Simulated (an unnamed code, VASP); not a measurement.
# TiTe2 in two plane-wave programs, part 2 of 2

One calculation is typed for both programs; each brings its own data sets. How far apart do they land? The cell is taken from a series of runs on this material, whose earlier steps may have relaxed, scaled, displaced or heated it; both programs get it as it stands.

VASP 6.6.1 and the unnamed code.

So far: Starting point; the unnamed code: zone-centre phonons, LDA.

**3. VASP: zone-centre phonons, LDA**

Level of this step: LDA, no spin polarisation; plane waves and PAW (Ti_sv, Te) (VASP).

The same cell, functional (in two slightly different forms), mesh and smearing now go to VASP, with its own data sets.

Lines of VASP's logs that name or quote its potential files are left out.

File INCAR:

```
SYSTEM = TiTe2
PREC = Accurate
ENCUT = 500
EDIFF = 1E-08
NELM = 120
ISMEAR = 1
SIGMA = 0.15
LREAL = .FALSE.
ALGO = Normal
GGA = PW92
NBANDS = 18
LASPH = .TRUE.
LORBIT = 11
LWAVE = .FALSE.
LCHARG = .FALSE.
ISIF = 2
IBRION = 8
GGA_COMPAT = .FALSE.
NELMDL = -8
KPAR = 2
```

File POSCAR:

```
TiTe2
1.0
    3.6083783225      0.0000000000      0.0000000000
   -1.8041891613      3.1249472937      0.0000000000
    0.0000000000      0.0000000000     31.0000000000
Ti Te
1 2
Direct
    0.3333333333      0.6666666667      0.3225806452
    0.6666666666      0.3333333334      0.3800757934
    0.6666666666      0.3333333334      0.2650854971
```

File KPOINTS:

```
Automatic mesh
0
Gamma
15 15 1
0 0 0
```

PAW data sets: Ti_sv and Te (LDA family, release 64).

Started as:

```bash
$ mpirun -np 2 vasp_std
```

Numbers of over 12 decimals in the logs are rounded to 6 here.

The log of the run:

```text
[banner, memory and clock lines left out]
running    2 mpi-ranks, on    1 nodes
 distrk:  each k-point on    1 cores,    2 groups
 distr:  one band on    1 cores,    1 groups

 POSCAR found type information on POSCAR TiTe
 POSCAR found :  2 types and       3 ions
|                                                                             |
|               ----> ADVICE to this user running VASP <----                  |
|                                                                             |
|     You enforced a specific xc type in the INCAR file but a different       |
|     [... a line on the potential file left out ...]
|     I HOPE YOU KNOW WHAT YOU ARE DOING!                                     |
|                                                                             |

 LDA part: xc-table for (Slater(with rela. corr.)+PW92), standard interpolation
 POSCAR, INCAR and KPOINTS ok, starting setup
 FFT: planning ... GRIDC
 FFT: planning ... GRID_SOFT
 FFT: planning ... GRID
 WAVECAR not read
 entering main loop
       N       E                     dE             d eps       ncg     rms          rms(c)
DAV:   1     0.154193936084E+03    0.15419E+03   -0.10096E+04  1188   0.951E+02
DAV:   2     0.102113270435E+00   -0.15409E+03   -0.15162E+03  1314   0.224E+02
DAV:   3    -0.185151305173E+02   -0.18617E+02   -0.18471E+02  1748   0.727E+01
DAV:   4    -0.196277823372E+02   -0.11127E+01   -0.11076E+01  1340   0.171E+01
DAV:   5    -0.197303072961E+02   -0.10252E+00   -0.10243E+00  1500   0.410E+00
DAV:   6    -0.197315516511E+02   -0.12444E-02   -0.12442E-02  1306   0.544E-01
DAV:   7    -0.197315862564E+02   -0.34605E-04   -0.34605E-04  1504   0.867E-02
DAV:   8    -0.197315865900E+02   -0.33359E-06   -0.33346E-06  1342   0.933E-03    0.124E+01
DAV:   9    -0.198781847744E+02   -0.14660E+00   -0.32140E+01  1150   0.378E+01    0.144E+01
DAV:  10    -0.182884295301E+02    0.15898E+01   -0.37848E+01  1264   0.366E+01    0.637E+00
DAV:  11    -0.178046237390E+02    0.48381E+00   -0.14679E+00  1156   0.885E+00    0.255E+00
DAV:  12    -0.177252299692E+02    0.79394E-01   -0.68215E-01  1390   0.541E+00    0.114E+00
DAV:  13    -0.177216625435E+02    0.35674E-02   -0.69777E-02  1102   0.235E+00    0.552E-01
DAV:  14    -0.177206104845E+02    0.10521E-02   -0.12882E-02  1072   0.915E-01    0.156E-01
[...]
DAV:  24    -0.177212931515E+02   -0.45202E-05   -0.19629E-07  1056   0.290E-03    0.930E-04
DAV:  25    -0.177212955836E+02   -0.24320E-05   -0.10082E-07  1050   0.106E-03    0.845E-04
DAV:  26    -0.177212968830E+02   -0.12994E-05   -0.17597E-08   890   0.538E-04    0.390E-04
DAV:  27    -0.177212976552E+02   -0.77219E-06   -0.83926E-09   902   0.270E-04    0.139E-04
DAV:  28    -0.177212979705E+02   -0.31530E-06   -0.14247E-09   910   0.146E-04    0.106E-04
DAV:  29    -0.177212980874E+02   -0.11694E-06   -0.36148E-10   846   0.195E-04    0.118E-04
DAV:  30    -0.177212981178E+02   -0.30374E-07    0.59910E-10   638   0.805E-05    0.438E-05
DAV:  31    -0.177212981250E+02   -0.71727E-08    0.75233E-10   566   0.394E-05
   1 F= -.17721298E+02 E0= -.17721439E+02  d E =0.421657E-03
 Linear response reoptimize wavefunctions to high precision
DAV:   1    -0.177212981283E+02   -0.32742E-08    0.80779E-10   680   0.242E-05
DAV:   2    -0.177212981282E+02    0.41837E-10    0.81848E-10   560   0.102E-05
 Linear response DOF=           4
 Linear response progress:
  Degree of freedom:   1/  4
       N       E                     dE             d eps       ncg     rms          rms(c)
RMM:   1    -0.708387761407E+00   -0.70839E+00    0.12240E+01  4119   0.123E+02
RMM:   2    -0.674106179565E+00    0.34282E-01   -0.36200E-01  6731   0.469E+00    0.207E-01
RMM:   3    -0.671621836813E+00    0.24843E-02   -0.21241E-02  7692   0.960E-01    0.106E-01
RMM:   4    -0.672113390297E+00   -0.49155E-03   -0.15114E-02  8627   0.463E-01    0.370E-02
RMM:   5    -0.673508770905E+00   -0.13954E-02   -0.92749E-04  8718   0.153E-01    0.160E-02
RMM:   6    -0.674025785937E+00   -0.51702E-03   -0.26509E-04  8589   0.712E-02    0.119E-02
RMM:   7    -0.674030277286E+00   -0.44913E-05   -0.45302E-05  8505   0.344E-02    0.226E-03
RMM:   8    -0.673990707070E+00    0.39570E-04   -0.21243E-05  9768   0.156E-02    0.127E-03
RMM:   9    -0.674020590315E+00   -0.29883E-04   -0.11686E-05  9711   0.733E-03    0.317E-04
RMM:  10    -0.674024747477E+00   -0.41572E-05   -0.94123E-06 10082   0.385E-03    0.206E-04
RMM:  11    -0.674032489076E+00   -0.77416E-05   -0.43850E-06  9284   0.243E-03    0.484E-05
RMM:  12    -0.674033027449E+00   -0.53837E-06   -0.43114E-06 10177   0.149E-03    0.289E-05
RMM:  13    -0.674032254945E+00    0.77250E-06   -0.22667E-06  9861   0.104E-03    0.437E-05
RMM:  14    -0.674033307607E+00   -0.10527E-05   -0.23415E-06  9511   0.777E-04    0.232E-05
RMM:  15    -0.674033848554E+00   -0.54095E-06   -0.21468E-06  9597   0.617E-04    0.148E-05
RMM:  16    -0.674034415481E+00   -0.56693E-06   -0.18755E-06  8808   0.519E-04    0.467E-06
RMM:  17    -0.674034281766E+00    0.13371E-06   -0.15460E-06  9200   0.438E-04    0.931E-06
RMM:  18    -0.674034396929E+00   -0.11516E-06   -0.14147E-06  9490   0.378E-04    0.949E-06
RMM:  19    -0.674034461040E+00   -0.64111E-07   -0.12156E-06  9366   0.331E-04    0.147E-05
RMM:  20    -0.674034523392E+00   -0.62351E-07   -0.10173E-06  8629   0.295E-04    0.164E-05
RMM:  21    -0.674034535705E+00   -0.12313E-07   -0.87841E-07  8578   0.263E-04    0.188E-05
RMM:  22    -0.674034555922E+00   -0.20217E-07   -0.76551E-07  6220   0.237E-04    0.217E-05
RMM:  23    -0.674034602386E+00   -0.46464E-07   -0.68059E-07  8810   0.219E-04    0.198E-05
RMM:  24    -0.674034614306E+00   -0.11919E-07   -0.59738E-07  8291   0.198E-04    0.187E-05
 first order change of Fermi-energy  -0.24006E-02
 force on displaced ion       1 direction 1 :  -1.536  -0.008   0.000
 Linear response progress:
  Degree of freedom:   2/  4
       N       E                     dE             d eps       ncg     rms          rms(c)
RMM:   1    -0.761670030421E+00   -0.76167E+00    0.22335E+01  1020   0.133E+02
RMM:   2    -0.713525408111E+00    0.48145E-01   -0.39407E-01  1534   0.431E+00    0.235E-01
RMM:   3    -0.711164104999E+00    0.23613E-02   -0.24849E-02  1703   0.916E-01    0.128E-01
RMM:   4    -0.711262494133E+00   -0.98389E-04   -0.16543E-02  1850   0.400E-01    0.551E-02
RMM:   5    -0.712276296363E+00   -0.10138E-02   -0.79362E-04  1976   0.126E-01    0.319E-02
RMM:   6    -0.713066214154E+00   -0.78992E-03   -0.25132E-04  1838   0.681E-02    0.687E-03
RMM:   7    -0.713048367070E+00    0.17847E-04   -0.65141E-05  2109   0.283E-02    0.263E-03
RMM:   8    -0.713011813825E+00    0.36553E-04   -0.37730E-05  2189   0.159E-02    0.240E-03
RMM:   9    -0.713015871017E+00   -0.40572E-05   -0.17682E-05  2086   0.957E-03    0.125E-03
RMM:  10    -0.713050419221E+00   -0.34548E-04   -0.16323E-05  2054   0.661E-03    0.464E-04
RMM:  11    -0.713043934987E+00    0.64842E-05   -0.12015E-05  2163   0.439E-03    0.217E-04
RMM:  12    -0.713044392278E+00   -0.45729E-06   -0.93628E-06  2042   0.357E-03    0.203E-04
RMM:  13    -0.713039266637E+00    0.51256E-05   -0.73514E-06  2076   0.286E-03    0.119E-04
RMM:  14    -0.713040808417E+00   -0.15418E-05   -0.54447E-06  2126   0.234E-03    0.101E-04
[...]
RMM:  31    -0.713041518845E+00   -0.36466E-09   -0.44911E-07  1508   0.263E-04    0.423E-05
RMM:  32    -0.713041518942E+00   -0.96592E-10   -0.49627E-07  1013   0.242E-04    0.478E-05
RMM:  33    -0.713041523623E+00   -0.46810E-08   -0.41479E-07  1135   0.225E-04    0.565E-05
RMM:  34    -0.713041524732E+00   -0.11093E-08   -0.46919E-07  1129   0.210E-04    0.586E-05
RMM:  35    -0.713041525176E+00   -0.44405E-09   -0.38137E-07   742   0.195E-04    0.636E-05
RMM:  36    -0.713041530927E+00   -0.57513E-08   -0.40023E-07   962   0.183E-04    0.694E-05
RMM:  37    -0.713041528873E+00    0.20543E-08   -0.34735E-07   875   0.172E-04    0.715E-05
RMM:  38    -0.713041532128E+00   -0.32550E-08   -0.36242E-07   774   0.161E-04    0.742E-05
 first order change of Fermi-energy   0.32654E-03
 force on displaced ion       1 direction 3 :   0.000  -0.000 -10.010
 Linear response progress:
  Degree of freedom:   3/  4
       N       E                     dE             d eps       ncg     rms          rms(c)
RMM:   1    -0.420803640472E-01   -0.42080E-01    0.47730E-03  9794   0.109E+00
RMM:   2    -0.407224892127E-01    0.13579E-02   -0.36644E-03  8390   0.340E-01    0.891E-02
RMM:   3    -0.409254290042E-01   -0.20294E-03   -0.74952E-04  9370   0.131E-01    0.451E-02
RMM:   4    -0.410231361750E-01   -0.97707E-04   -0.15011E-04 10158   0.536E-02    0.296E-02
RMM:   5    -0.411618149356E-01   -0.13868E-03   -0.42195E-05  8914   0.335E-02    0.328E-03
RMM:   6    -0.411568388416E-01    0.49761E-05   -0.11389E-05 10094   0.158E-02    0.317E-03
RMM:   7    -0.411561120295E-01    0.72681E-06   -0.31530E-06  9671   0.831E-03    0.170E-03
RMM:   8    -0.411559558217E-01    0.15621E-06    0.31789E-07 10594   0.419E-03    0.687E-04
RMM:   9    -0.411562894329E-01   -0.33361E-06   -0.17620E-06 10836   0.188E-03    0.250E-04
RMM:  10    -0.411562516560E-01    0.37777E-07    0.95011E-07 11039   0.921E-04    0.106E-04
RMM:  11    -0.411563446401E-01   -0.92984E-07   -0.40094E-07 10866   0.487E-04    0.299E-05
RMM:  12    -0.411563252199E-01    0.19420E-07    0.38120E-07 11082   0.258E-04    0.147E-05
RMM:  13    -0.411563303662E-01   -0.51463E-08   -0.18293E-07 11018   0.142E-04    0.776E-06
RMM:  14    -0.411563315615E-01   -0.11953E-08    0.81956E-08 10975   0.760E-05    0.340E-06
 first order change of Fermi-energy   0.14916E-05
 force on displaced ion       2 direction 1 :  -1.355  -0.005   0.003
 Linear response progress:
  Degree of freedom:   4/  4
       N       E                     dE             d eps       ncg     rms          rms(c)
RMM:   1    -0.876214492620E-01   -0.87621E-01    0.32329E-02  2249   0.133E+00
RMM:   2    -0.860216751021E-01    0.15998E-02   -0.52712E-03  2082   0.372E-01    0.128E-01
RMM:   3    -0.861774935657E-01   -0.15582E-03   -0.11133E-03  1848   0.240E-01    0.126E-01
RMM:   4    -0.860289538262E-01    0.14854E-03   -0.45335E-04  1851   0.178E-01    0.567E-02
RMM:   5    -0.860443599266E-01   -0.15406E-04   -0.15812E-04  2151   0.719E-02    0.355E-02
RMM:   6    -0.860747931347E-01   -0.30433E-04   -0.48268E-05  2235   0.417E-02    0.122E-02
RMM:   7    -0.860703144058E-01    0.44787E-05   -0.13094E-05  2342   0.212E-02    0.580E-03
RMM:   8    -0.860694790581E-01    0.83535E-06   -0.24894E-06  2406   0.107E-02    0.339E-03
RMM:   9    -0.860697899881E-01   -0.31093E-06   -0.27362E-06  2304   0.614E-03    0.127E-03
RMM:  10    -0.860706986406E-01   -0.90865E-06   -0.25895E-06  2432   0.266E-03    0.872E-04
RMM:  11    -0.860715868841E-01   -0.88824E-06    0.23832E-07  2286   0.167E-03    0.274E-04
RMM:  12    -0.860715891074E-01   -0.22233E-08   -0.49174E-07  2452   0.789E-04    0.121E-04
RMM:  13    -0.860719708827E-01   -0.38178E-06   -0.46429E-07  2209   0.506E-04    0.104E-04
RMM:  14    -0.860722927355E-01   -0.32185E-06   -0.34343E-07  2250   0.334E-04    0.950E-05
RMM:  15    -0.860724341512E-01   -0.14142E-06   -0.38691E-07  2287   0.202E-04    0.549E-05
RMM:  16    -0.860725099690E-01   -0.75818E-07    0.20783E-08  2436   0.124E-04    0.134E-05
RMM:  17    -0.860725349878E-01   -0.25019E-07   -0.11144E-07  2355   0.838E-05    0.180E-05
RMM:  18    -0.860725336501E-01    0.13377E-08   -0.18870E-08  2438   0.515E-05    0.148E-05
 first order change of Fermi-energy   0.82186E+00
 force on displaced ion       2 direction 3 :  -0.000   0.000  -7.848
 Linear response finished
```

Parts of OUTCAR (step 3):

```text
ion  position               nearest neighbor table
   1  0.333  0.667  0.323-   3 2.74   3 2.74   3 2.74   2 2.74   2 2.74   2 2.74
   2  0.667  0.333  0.380-   1 2.74   1 2.74   1 2.74   3 3.56
   3  0.667  0.333  0.265-   1 2.74   1 2.74   1 2.74   2 3.56

  LATTYP: Found a hexagonal cell.
 ALAT       =     3.6083783225
 C/A-ratio  =     8.5911169033

 Subroutine GETGRP returns: Found 12 space group operations
 (whereof  6 operations were pure point group operations)

The static configuration has the point symmetry C_3v.
 The point group associated with its full space group is D_3h.

 Found     27 irreducible k-points:

   k-points           NKPTS =     27   k-points in BZ     NKDIM =     27   number of bands    NBANDS=     18

   dimension x,y,z NGX =    28 NGY =   28 NGZ =  240
   dimension x,y,z NGXF=    56 NGYF=   56 NGZF=  480

   ENCUT  =  500.0 eV  36.75 Ry    6.06 a.u.   6.58  6.58 56.52*2*pi/ulx,y,z

   NELECT =      24.0000    total number of electrons

 k-points in reciprocal lattice and weights: Automatic mesh
   0.00000000  0.00000000  0.00000000       0.004
   0.06666667 -0.00000000  0.00000000       0.027
   0.13333333  0.00000000  0.00000000       0.027
   0.20000000  0.00000000  0.00000000       0.027
   0.26666667  0.00000000  0.00000000       0.027
   0.33333333 -0.00000000  0.00000000       0.027
   0.40000000 -0.00000000  0.00000000       0.027
   0.46666667 -0.00000000  0.00000000       0.027
   0.06666667  0.06666667  0.00000000       0.027
[...]
0.33333333  0.26666667  0.00000000       0.053
   0.33333333  0.33333333  0.00000000       0.009

 average (electrostatic) potential at core
       1 -83.5981       2 -97.1754       3 -97.1754

  Total        0.0355114      0.0355114      0.1106770     -0.0000000      0.0000000      0.0000000
  in kB        0.1627654      0.1627654      0.5072843     -0.0000000      0.0000000      0.0000000
  external PRESSURE =       0.2776051 kB  Pullay stress =       0.0000000 kB

  energy-cutoff  :      500.00
  volume of cell :      349.56
      direct lattice vectors                 reciprocal lattice vectors
     3.608378323  0.000000000  0.000000000     0.277132803  0.160002699  0.000000000
    -1.804189161  3.124947294  0.000000000     0.000000000  0.320005397  0.000000000
     0.000000000  0.000000000 31.000000000     0.000000000  0.000000000  0.032258065

 POSITION                                       TOTAL-FORCE (eV/Angst)
 -----------------------------------------------------------------------------------
     -0.00000      2.08330     10.00000        -0.000000      0.000000      0.000000
      1.80419      1.04165     11.78235         0.000000      0.000000      0.034458
      1.80419      1.04165      8.21765         0.000000      0.000000     -0.034458
 -----------------------------------------------------------------------------------
    total drift:                                0.000001     -0.000000     -0.000041

 Eigenvectors and eigenvalues of the dynamical matrix
 ----------------------------------------------------

   1 f  =    7.789442 THz    48.942507 2PiTHz  259.827816 cm-1    32.214529 meV
             X         Y         Z           dx          dy          dz
     -0.000000  2.083298 10.000000     0.000000    0.000000    0.917653
      1.804189  1.041649 11.782350     0.000000    0.000000   -0.280992
      1.804189  1.041649  8.217650    -0.000000   -0.000000   -0.280992

   2 f  =    4.525779 THz    28.436310 2PiTHz  150.963746 cm-1    18.717111 meV
             X         Y         Z           dx          dy          dz
     -0.000000  2.083298 10.000000     0.000000    0.000000    0.000000
      1.804189  1.041649 11.782350     0.000000    0.000000   -0.707107
      1.804189  1.041649  8.217650    -0.000000   -0.000000    0.707107

   3 f  =    3.046940 THz    19.144490 2PiTHz  101.634985 cm-1    12.601126 meV
             X         Y         Z           dx          dy          dz
     -0.000000  2.083298 10.000000    -0.849139    0.351341    0.000000
      1.804189  1.041649 11.782350     0.257671   -0.106614    0.000000
      1.804189  1.041649  8.217650     0.257671   -0.106614    0.000000

   4 f  =    3.046940 THz    19.144490 2PiTHz  101.634985 cm-1    12.601126 meV
             X         Y         Z           dx          dy          dz
     -0.000000  2.083298 10.000000    -0.351341   -0.849139   -0.000000
      1.804189  1.041649 11.782350     0.106614    0.257671   -0.000000
      1.804189  1.041649  8.217650     0.106614    0.257671    0.000000

   5 f  =    1.935916 THz    12.163717 2PiTHz   64.575196 cm-1     8.006300 meV
             X         Y         Z           dx          dy          dz
     -0.000000  2.083298 10.000000    -0.000000   -0.000000    0.000000
      1.804189  1.041649 11.782350    -0.653385    0.270349    0.000000
      1.804189  1.041649  8.217650     0.653385   -0.270349    0.000000

   6 f  =    1.935916 THz    12.163717 2PiTHz   64.575196 cm-1     8.006300 meV
             X         Y         Z           dx          dy          dz
     -0.000000  2.083298 10.000000    -0.000000   -0.000000   -0.000000
      1.804189  1.041649 11.782350    -0.270349   -0.653385   -0.000000
      1.804189  1.041649  8.217650     0.270349    0.653385    0.000000

   7 f/i=    0.000691 THz     0.004341 2PiTHz    0.023044 cm-1     0.002857 meV
             X         Y         Z           dx          dy          dz
     -0.000000  2.083298 10.000000    -0.000000    0.000000   -0.397383
      1.804189  1.041649 11.782350    -0.000000    0.000000   -0.648878
      1.804189  1.041649  8.217650    -0.000000    0.000000   -0.648878

   8 f/i=    0.010292 THz     0.064664 2PiTHz    0.343293 cm-1     0.042563 meV
             X         Y         Z           dx          dy          dz
     -0.000000  2.083298 10.000000    -0.041457   -0.392178   -0.000000
      1.804189  1.041649 11.782350    -0.068310   -0.646199   -0.000000
      1.804189  1.041649  8.217650    -0.068310   -0.646199   -0.000000

   9 f/i=    0.010292 THz     0.064664 2PiTHz    0.343293 cm-1     0.042563 meV
             X         Y         Z           dx          dy          dz
     -0.000000  2.083298 10.000000     0.392178   -0.041457   -0.000000
      1.804189  1.041649 11.782350     0.646199   -0.068310   -0.000000
      1.804189  1.041649  8.217650     0.646199   -0.068310   -0.000000

 ELASTIC MODULI CONTR FROM IONIC RELAXATION (kBar)
 Direction    XX          YY          ZZ          XY          YZ          ZX
 --------------------------------------------------------------------------------
 XX        -185.7247     97.4103   -116.9760      0.0000      0.0000      0.0000
 YY          97.4103   -185.7247   -116.9760      0.0000      0.0000     -0.0000
 ZZ        -116.9760   -116.9760   -309.8788      0.0000      0.0000     -0.0000
 XY           0.0000      0.0000      0.0000   -141.5675      0.0000     -0.0000
 YZ           0.0000      0.0000      0.0000      0.0000    -52.3820      0.0000
 ZX           0.0000     -0.0000     -0.0000     -0.0000      0.0000    -33.8637
 --------------------------------------------------------------------------------
```

This run has no spin polarisation, so a moment on Ti, if there is one, isn't seen.

**4. Differences**

Known differences besides the potentials themselves: the unnamed code cuts the interaction across the vacuum, VASP repeats the sheet without a dipole correction; the data sets hold 44 valence electrons in the unnamed code (on its default PAW (the set named soft_2) files) and 24 in VASP; the cutoff is 420 eV in the unnamed code and 500 eV in VASP; VASP's log shows a relativistic correction to its local exchange, the unnamed code's none. Total energies have different zeros and are not compared.

Both answers:

```csv
quantity,unnamed code,VASP,difference
optical mode 1 to 2 (cm⁻¹),64.5,64.6,-0.18 %
optical mode 3 to 4 (cm⁻¹),100.4,101.6,-1.22 %
optical mode 5 (cm⁻¹),150.5,151.0,-0.29 %
optical mode 6 (cm⁻¹),259.7,259.8,-0.06 %
```

Modes are paired by rising frequency, not by their patterns, so a pair may set unlike modes beside each other; they are those without the splitting of longitudinal modes. Where the cell holds vacuum, a pressure given here is an average over it and none of the material.

**5. Results**

- r.m.s. difference of the optical zone-centre modes, each program's sorted by frequency (zone-centre phonons, LDA): 0.75 cm⁻¹
- difference in optical mode 3 to 4 (zone-centre phonons, LDA): -1.2 %

**Reading.** The r.m.s. difference of the optical zone-centre modes, each program's sorted by frequency is 0.75 cm⁻¹ (zone-centre phonons, LDA). The data sets hold unlike numbers of valence electrons (44 in the unnamed code and 24 in VASP), so part of the differences may come from the potentials. Among the rows given in per cent, the largest difference of the zone-centre phonons, LDA pair is in optical mode 3 to 4, -1.2 %. Such differences can come from data sets, numerical settings and the points named under the comparisons, not from the functional's error against experiment.

[Lines on the potential files, build, host, timing and source positions are cut from VASP's logs without a mark.]

[Logs are printed without paths, hosts, clocks, repeated set-up lines and the standing remarks that a program may print on its own settings, such as how far it seeks lower states.]

[Hosts, paths, dates, database ids (printed as entryN), source tags and the programs' standing remarks are cut or masked in the printed files.]

[VASP runs that did not converge can be left out without a line of their own.]
